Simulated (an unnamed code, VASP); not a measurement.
# InS in two plane-wave programs

Aim: how closely do two programs agree when they are given the same cell, functional and k mesh? The cell is taken from a series of runs on this material, whose earlier steps may have relaxed, scaled, displaced or heated it; both programs get it as it stands.

Program: the unnamed code. Level of theory: plane waves, with VASP 6.6.1 beside it; PBEsol. Results are calculated unless marked as measured.

**1. The starting structure**

The cell holds 4 atoms: 2 In and 2 S. Its edges and angles: a = 3.883 Å, b = 3.854 Å, c = 33.700 Å, α = 90.0°, β = 90.0°, γ = 120.2°. Vacuum lies along c.

Structure file:

```
In S
1.0
     3.88264    0.00000    0.00000
    -1.94132    3.32918    0.00000
     0.00000    0.00000   33.70000
In S
2 2
Direct
  0.33272 0.66543 0.36763
  0.33272 0.66543 0.28519
  0.66728 0.33457 0.40254
  0.66728 0.33457 0.25028
```

**2. VASP: zone-centre phonons, PBEsol, pair 1**

Second derivatives magnify differences that forces hide, and they need a tight electronic threshold.

Lines of VASP's logs that name or quote its potential files are left out.

Input file INCAR:

```
SYSTEM = InS
PREC = Accurate
ENCUT = 500
EDIFF = 1E-08
NELM = 120
ISMEAR = 0
SIGMA = 0.01
LREAL = .FALSE.
ALGO = Normal
GGA = PS
NBANDS = 25
LORBIT = 11
LWAVE = .FALSE.
LCHARG = .FALSE.
ISIF = 2
IBRION = 8
LASPH = .TRUE.
GGA_COMPAT = .FALSE.
EFERMI = MIDGAP
NELMDL = -8
KPAR = 2
```

Input file POSCAR:

```
InS
1.0
    3.8826431827      0.0000000000      0.0000000000
   -1.9413215914      3.3291758713      0.0000000000
    0.0000000000      0.0000000000     33.7000000000
In S
2 2
Direct
    0.3327172167      0.6654344334      0.3676339439
    0.3327172167      0.6654344334      0.2851850472
    0.6672827833      0.3345655666      0.4025424899
    0.6672827833      0.3345655666      0.2502765012
```

Input file KPOINTS:

```
Automatic mesh
0
Gamma
9 9 1
0 0 0
```

The projector-augmented-wave data sets are In_d and S (PBE family, release 64).

Run with:

```sh
mpirun -np 2 vasp_std
```

Numbers of over 12 decimals in the logs are rounded to 6 here.

What it wrote:

```text
[banner, memory and clock lines left out]
running    2 mpi-ranks, on    1 nodes
 distrk:  each k-point on    1 cores,    2 groups
 distr:  one band on    1 cores,    1 groups

 POSCAR found type information on POSCAR InS
 POSCAR found :  2 types and       4 ions
|                                                                             |
|               ----> ADVICE to this user running VASP <----                  |
|                                                                             |
|     You enforced a specific xc type in the INCAR file but a different       |
|     [... a line on the potential file left out ...]
|     I HOPE YOU KNOW WHAT YOU ARE DOING!                                     |
|                                                                             |

 LDA part: xc-table for (Slater+PW92), standard interpolation
 POSCAR, INCAR and KPOINTS ok, starting setup
 FFT: planning ... GRIDC
 FFT: planning ... GRID_SOFT
 FFT: planning ... GRID
 WAVECAR not read
 entering main loop
       N       E                     dE             d eps       ncg     rms          rms(c)
DAV:   1     0.306715071297E+03    0.30672E+03   -0.14912E+04  1402   0.115E+03
DAV:   2     0.205617498723E+02   -0.28615E+03   -0.28149E+03  1516   0.288E+02
DAV:   3    -0.165370931291E+02   -0.37099E+02   -0.36868E+02  1735   0.128E+02
DAV:   4    -0.174980609958E+02   -0.96097E+00   -0.95968E+00  1555   0.267E+01
DAV:   5    -0.175353048530E+02   -0.37244E-01   -0.37239E-01  1968   0.467E+00
DAV:   6    -0.175364288512E+02   -0.11240E-02   -0.11240E-02  1908   0.659E-01
DAV:   7    -0.175364490472E+02   -0.20196E-04   -0.20196E-04  1986   0.987E-02
DAV:   8    -0.175364499396E+02   -0.89245E-06   -0.89245E-06  1964   0.193E-02    0.912E+00
DAV:   9    -0.168214839183E+02    0.71497E+00   -0.16798E+00  1704   0.213E+01    0.595E+00
DAV:  10    -0.168055391641E+02    0.15945E-01   -0.72748E-01  1862   0.647E+00    0.127E+00
DAV:  11    -0.167929364757E+02    0.12603E-01   -0.98662E-02  1906   0.372E+00    0.120E+00
DAV:  12    -0.167933103082E+02   -0.37383E-03   -0.96676E-03  1456   0.520E-01    0.412E-01
DAV:  13    -0.167931430968E+02    0.16721E-03   -0.16299E-03  1895   0.437E-01    0.255E-01
DAV:  14    -0.167931264381E+02    0.16659E-04   -0.65197E-04  1795   0.215E-01    0.522E-02
[...]
DAV:  25    -0.167933564274E+02   -0.20086E-05   -0.53711E-08  1150   0.892E-04    0.120E-03
DAV:  26    -0.167933573676E+02   -0.94017E-06   -0.14578E-08  1120   0.689E-04    0.381E-04
DAV:  27    -0.167933577643E+02   -0.39674E-06   -0.43521E-09  1145   0.285E-04    0.137E-04
DAV:  28    -0.167933583706E+02   -0.60627E-06   -0.12098E-08  1075   0.377E-04    0.205E-04
DAV:  29    -0.167933584565E+02   -0.85903E-07   -0.53311E-10  1172   0.166E-04    0.165E-04
DAV:  30    -0.167933584882E+02   -0.31644E-07    0.69397E-11   960   0.919E-05    0.647E-05
DAV:  31    -0.167933585126E+02   -0.24424E-07    0.14958E-10   938   0.717E-05    0.948E-06
DAV:  32    -0.167933585192E+02   -0.65975E-08    0.29272E-10   903   0.476E-05
   1 F= -.16793359E+02 E0= -.16793359E+02  d E =0.000000E+00
 Linear response reoptimize wavefunctions to high precision
DAV:   1    -0.167933585228E+02   -0.36416E-08    0.31046E-10   944   0.410E-05
DAV:   2    -0.167933585228E+02    0.14552E-10    0.31609E-10   788   0.146E-05
 Linear response DOF=           6
 Linear response progress:
  Degree of freedom:   1/  6
       N       E                     dE             d eps       ncg     rms          rms(c)
RMM:   1    -0.230580563226E+00   -0.23058E+00   -0.74235E-02  2937   0.450E+00
RMM:   2    -0.232550545282E+00   -0.19700E-02   -0.19047E-02  3289   0.108E+00    0.116E-01
RMM:   3    -0.232655186685E+00   -0.10464E-03   -0.25409E-03  3723   0.349E-01    0.519E-02
RMM:   4    -0.232545260103E+00    0.10993E-03   -0.24166E-04  3771   0.123E-01    0.346E-02
RMM:   5    -0.232523981684E+00    0.21278E-04   -0.37257E-05  3849   0.462E-02    0.424E-03
RMM:   6    -0.232520706138E+00    0.32755E-05   -0.78493E-06  3995   0.198E-02    0.211E-03
RMM:   7    -0.232522671876E+00   -0.19657E-05   -0.21124E-07  4034   0.723E-03    0.159E-03
RMM:   8    -0.232523791659E+00   -0.11198E-05   -0.26213E-06  3958   0.339E-03    0.495E-04
RMM:   9    -0.232523226968E+00    0.56469E-06   -0.36481E-07  4067   0.165E-03    0.468E-04
RMM:  10    -0.232522958600E+00    0.26837E-06    0.78700E-07  4094   0.849E-04    0.142E-04
RMM:  11    -0.232522969363E+00   -0.10763E-07    0.14868E-08  4141   0.468E-04    0.117E-04
RMM:  12    -0.232522777699E+00    0.19166E-06    0.24696E-07  4106   0.263E-04    0.396E-05
RMM:  13    -0.232522819571E+00   -0.41872E-07    0.11204E-07  4177   0.155E-04    0.529E-05
RMM:  14    -0.232522827655E+00   -0.80845E-08    0.78667E-08  4280   0.931E-05    0.669E-05
 first order change of Fermi-energy  -0.12194E-04
 force on displaced ion       1 direction 1 :  -5.626  -0.000  -0.000
 Linear response progress:
  Degree of freedom:   2/  6
       N       E                     dE             d eps       ncg     rms          rms(c)
RMM:   1    -0.230252476443E+00   -0.23025E+00   -0.70912E-02  1794   0.451E+00
RMM:   2    -0.232415852302E+00   -0.21634E-02   -0.18932E-02  2011   0.106E+00    0.114E-01
RMM:   3    -0.232512070111E+00   -0.96218E-04   -0.24636E-03  2264   0.345E-01    0.514E-02
[...]
RMM:   4    -0.254885448004E+00    0.23834E-03   -0.37005E-04  2369   0.136E-01    0.489E-02
RMM:   5    -0.254718229894E+00    0.16722E-03   -0.70302E-05  2292   0.599E-02    0.212E-02
RMM:   6    -0.254681108919E+00    0.37121E-04   -0.21850E-05  2432   0.275E-02    0.715E-03
RMM:   7    -0.254708924407E+00   -0.27815E-04   -0.55437E-06  2263   0.107E-02    0.316E-03
RMM:   8    -0.254713078962E+00   -0.41546E-05   -0.64411E-06  2451   0.525E-03    0.266E-03
RMM:   9    -0.254714390618E+00   -0.13117E-05   -0.83017E-07  2476   0.206E-03    0.241E-03
RMM:  10    -0.254715501978E+00   -0.11114E-05    0.55154E-07  2414   0.955E-04    0.167E-03
RMM:  11    -0.254712190070E+00    0.33119E-05   -0.22472E-07  2298   0.126E-03    0.327E-04
RMM:  12    -0.254712577369E+00   -0.38730E-06   -0.35636E-07  2415   0.507E-04    0.244E-04
RMM:  13    -0.254712084852E+00    0.49252E-06    0.97702E-08  2309   0.248E-04    0.121E-04
RMM:  14    -0.254711609824E+00    0.47503E-06   -0.96205E-08  2146   0.229E-04    0.119E-04
RMM:  15    -0.254711624707E+00   -0.14883E-07    0.16802E-08  2458   0.947E-05    0.121E-04
RMM:  16    -0.254711695113E+00   -0.70406E-07    0.38378E-08  2445   0.509E-05    0.948E-05
RMM:  17    -0.254712012305E+00   -0.31719E-06    0.40953E-08  2610   0.183E-04    0.203E-04
RMM:  18    -0.254712018717E+00   -0.64126E-08    0.82339E-08  2392   0.453E-05    0.170E-04
 first order change of Fermi-energy   0.58723E+00
 force on displaced ion       1 direction 3 :   0.000  -0.073 -11.957
 Linear response progress:
  Degree of freedom:   4/  6
       N       E                     dE             d eps       ncg     rms          rms(c)
RMM:   1    -0.107117502653E+00   -0.10712E+00    0.21735E-03  4288   0.190E+00
RMM:   2    -0.101645475825E+00    0.54720E-02   -0.46279E-03  3320   0.663E-01    0.175E-01
RMM:   3    -0.102418373804E+00   -0.77290E-03   -0.14932E-03  3751   0.250E-01    0.608E-02
RMM:   4    -0.102675106779E+00   -0.25673E-03   -0.24058E-04  3689   0.965E-02    0.222E-02
RMM:   5    -0.102765821110E+00   -0.90714E-04   -0.25351E-05  3934   0.324E-02    0.100E-02
RMM:   6    -0.102760281306E+00    0.55398E-05   -0.23044E-06  3916   0.943E-03    0.437E-03
RMM:   7    -0.102763984123E+00   -0.37028E-05   -0.61713E-07  3820   0.362E-03    0.126E-03
RMM:   8    -0.102768763713E+00   -0.47796E-05    0.51465E-07  4029   0.142E-03    0.482E-04
RMM:   9    -0.102769035829E+00   -0.27212E-06    0.79061E-08  4332   0.476E-04    0.325E-04
RMM:  10    -0.102768051795E+00    0.98403E-06    0.37026E-08  3797   0.234E-04    0.755E-05
RMM:  11    -0.102768138257E+00   -0.86462E-07   -0.60504E-07  4189   0.966E-05    0.239E-05
RMM:  12    -0.102768099200E+00    0.39058E-07   -0.63453E-10  4205   0.390E-05    0.452E-05
RMM:  13    -0.102768141534E+00   -0.42335E-07   -0.45270E-08  3901   0.270E-05    0.213E-05
RMM:  14    -0.102768148797E+00   -0.72626E-08    0.50948E-08  4033   0.174E-05    0.128E-05
 first order change of Fermi-energy  -0.96190E-04
 force on displaced ion       3 direction 1 :  -5.807  -0.004   0.001
 Linear response progress:
  Degree of freedom:   5/  6
       N       E                     dE             d eps       ncg     rms          rms(c)
RMM:   1    -0.106820579805E+00   -0.10682E+00    0.24162E-03  2590   0.189E+00
RMM:   2    -0.101478544237E+00    0.53420E-02   -0.51431E-03  2047   0.671E-01    0.171E-01
RMM:   3    -0.102246564687E+00   -0.76802E-03   -0.13881E-03  2285   0.243E-01    0.604E-02
RMM:   4    -0.102498129770E+00   -0.25157E-03   -0.22651E-04  2264   0.947E-02    0.218E-02
RMM:   5    -0.102592480167E+00   -0.94350E-04   -0.27182E-05  2377   0.320E-02    0.968E-03
RMM:   6    -0.102582539779E+00    0.99404E-05   -0.33796E-06  2405   0.968E-03    0.425E-03
RMM:   7    -0.102585929877E+00   -0.33901E-05   -0.33621E-07  2343   0.341E-03    0.128E-03
RMM:   8    -0.102590923358E+00   -0.49935E-05   -0.89311E-08  2434   0.137E-03    0.522E-04
RMM:   9    -0.102591194648E+00   -0.27129E-06    0.59130E-07  2608   0.441E-04    0.337E-04
RMM:  10    -0.102590497429E+00    0.69722E-06   -0.28554E-08  2377   0.215E-04    0.149E-04
RMM:  11    -0.102590375964E+00    0.12147E-06   -0.87296E-07  2483   0.948E-05    0.469E-05
RMM:  12    -0.102590351003E+00    0.24961E-07   -0.13265E-07  2457   0.447E-05    0.315E-05
RMM:  13    -0.102590330741E+00    0.20262E-07   -0.76254E-08  2332   0.253E-05    0.194E-05
RMM:  14    -0.102590338655E+00   -0.79140E-08   -0.52545E-09  2398   0.175E-05    0.605E-06
 first order change of Fermi-energy   0.16627E-01
 force on displaced ion       3 direction 2 :   0.000  -5.810  -0.056
 Linear response progress:
  Degree of freedom:   6/  6
       N       E                     dE             d eps       ncg     rms          rms(c)
RMM:   1    -0.138690632133E+00   -0.13869E+00    0.26436E-02  2478   0.191E+00
RMM:   2    -0.135535087838E+00    0.31555E-02   -0.41280E-03  2016   0.629E-01    0.201E-01
RMM:   3    -0.135659499641E+00   -0.12441E-03   -0.14308E-03  2339   0.269E-01    0.660E-02
RMM:   4    -0.135691243003E+00   -0.31743E-04   -0.17924E-04  2360   0.802E-02    0.344E-02
RMM:   5    -0.135693349872E+00   -0.21069E-05   -0.69765E-05  2413   0.446E-02    0.127E-02
RMM:   6    -0.135663890359E+00    0.29460E-04   -0.72027E-06  2387   0.155E-02    0.800E-03
RMM:   7    -0.135654691668E+00    0.91987E-05   -0.74951E-07  2342   0.449E-03    0.465E-03
RMM:   8    -0.135660522864E+00   -0.58312E-05   -0.16188E-06  2139   0.282E-03    0.136E-03
RMM:   9    -0.135659505291E+00    0.10176E-05    0.63618E-07  2473   0.176E-03    0.672E-04
RMM:  10    -0.135658815468E+00    0.68982E-06   -0.20655E-07  2457   0.679E-04    0.697E-04
RMM:  11    -0.135658763439E+00    0.52029E-07   -0.27971E-07  2313   0.319E-04    0.516E-04
RMM:  12    -0.135658252052E+00    0.51139E-06    0.25532E-07  2024   0.326E-04    0.423E-04
RMM:  13    -0.135658303806E+00   -0.51754E-07   -0.15792E-07  2341   0.148E-04    0.163E-04
RMM:  14    -0.135658501788E+00   -0.19798E-06   -0.67168E-08  2398   0.207E-04    0.129E-04
RMM:  15    -0.135658613770E+00   -0.11198E-06    0.26812E-08  2397   0.150E-04    0.134E-04
RMM:  16    -0.135658590141E+00    0.23629E-07    0.14253E-07  2283   0.731E-05    0.420E-05
RMM:  17    -0.135658647608E+00   -0.57467E-07   -0.64976E-08  2351   0.489E-05    0.497E-05
RMM:  18    -0.135658648066E+00   -0.45796E-09   -0.21359E-08  2203   0.383E-05    0.258E-05
 first order change of Fermi-energy  -0.73766E+00
 force on displaced ion       3 direction 3 :   0.000  -0.067  -7.154
 Linear response finished
```

(Continued in part 2 of 3.)

[Lines on the potential files, build, host, timing and source positions are cut from VASP's logs without a mark.]

[Logs are printed without paths, hosts, clocks, repeated set-up lines and the standing remarks that a program may print on its own settings, such as how far it seeks lower states.]

[Hosts, paths, dates, database ids (printed as entryN), source tags and the programs' standing remarks are cut or masked in the printed files.]

[VASP runs that did not converge can be left out without a line of their own.]
